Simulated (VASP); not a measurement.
Level of theory: PBEsol GGA, VASP's PBE PAW potentials (set 64) (plane waves; VASP).

VASP ran on this input.

File POSCAR:
```
Al3Sc
1
    3.9047486773     0.0000000000     0.0000000000
    0.0000000000     3.9047486773     0.0000000000
    0.0000000000     0.0000000000     3.9047486773
Sc Al
1 3
Direct
  0.0000000000   0.0000000000   0.0000000000
  0.0000000000   0.5000000000   0.5000000000
  0.5000000000   0.0000000000   0.5000000000
  0.5000000000   0.5000000000   0.0000000000
```

### KPOINTS
```
Automatic mesh
0
Gamma
8 8 8
0 0 0
```

INCAR:
```
NSW=40
LMAXMIX=4   # l cut-off of mixed one-centre charges
IBRION=2   # conjugate gradients
NELM=100
GGA=PS
ISMEAR=1   # Methfessel-Paxton
ALGO=Normal
SIGMA=0.1   # width (eV)
EDIFF=1E-7
ISIF=3   # ions, shape and volume
ENCUT=480   # plane-wave cut-off (eV)
LASPH=T
PREC=Accurate
SYSTEM=Al3Sc
PSTRESS=150
LREAL=F
LCHARG=F
LWAVE=F
EDIFFG=-0.01   # ionic stop
```

POTCAR, in this order: Sc_sv Al (PBE.64 set). Program: vasp_std.

### Question
What does the run give for the energy per atom (σ→0, without the PV term) and band gap (on the k-mesh)?

### Answer

energy per atom (σ→0): -5.105 eV/atom
band gap (on the k-mesh): none (metal, semimetal or under 0.01 eV)

**OSZICAR**
```
...
DAV:   7    -0.204446083072E+02    0.65066E-01   -0.74778E-02  1034   0.218E+00    0.238E+00
DAV:   8    -0.204213637069E+02    0.23245E-01   -0.32328E-02  1516   0.154E+00    0.251E-01
DAV:   9    -0.204209369075E+02    0.42680E-03   -0.31003E-03  1226   0.462E-01    0.128E-01
DAV:  10    -0.204208644858E+02    0.72422E-04   -0.29930E-04  1458   0.140E-01    0.937E-02
DAV:  11    -0.204208648141E+02   -0.32832E-06   -0.28604E-05  1256   0.413E-02    0.928E-02
DAV:  12    -0.204208606679E+02    0.41462E-05   -0.18981E-05  1316   0.302E-02    0.103E-02
DAV:  13    -0.204208606676E+02    0.26580E-09   -0.80521E-07  1244   0.641E-03
   1 F= -.14846951E+02 E0= -.14846566E+02  d E =-.148470E+02
```

The compound is Al3Sc in the L1_2 structure. It was relaxed first under an external pressure of 15 GPa. With PSTRESS set, F and E0 in the last line of OSZICAR include the PV term, so they are enthalpies of the cell; the energies in the DAV lines leave it out.
